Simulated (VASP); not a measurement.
Input of a VASP 6.6.1 run:

File INCAR:

```
ALGO = Normal
DIPOL = 0.5 0.5 0.500
EDIFF = 1E-6
ENCUT = 520
GGA = PE
IDIPOL = 3
ISIF = 2
ISMEAR = -1
LASPH = True
LCHARG = True
LDIPOL = True
LELF = True
LREAL = False
LVACPOTAV = True
LVHAR = True
LWAVE = False
NBANDS = 12
NELM = 80
PREC = Accurate
SIGMA = 0.05
```

The input KPOINTS:

```
k-points
0
Gamma
  14 14 1
```

Contents of POSCAR:

```
Ag
1.0
    2.9322829450      0.0000000000      0.0000000000
   -1.4661414725      2.5394315215      0.0000000000
    0.0000000000      0.0000000000      7.0000000000
Ag
1
Direct
    0.0000000000      0.0000000000      0.5000000000
```

Potentials or basis: VASP PAW PBE potentials, release 64 (Ag).

Command:

```sh
$ cat potpaw_PBE.64/Ag/POTCAR > POTCAR
$ mpirun -np 1 vasp_std > vasp.out
```

Estimate the band gap on the k mesh.

none (metal or under the smearing width).

The PBE single point behind this needed 8.8 s (wall time) on one MPI rank of Intel Xeon Platinum 8559C (Emerald Rapids). The host was shared, so the time is rough.
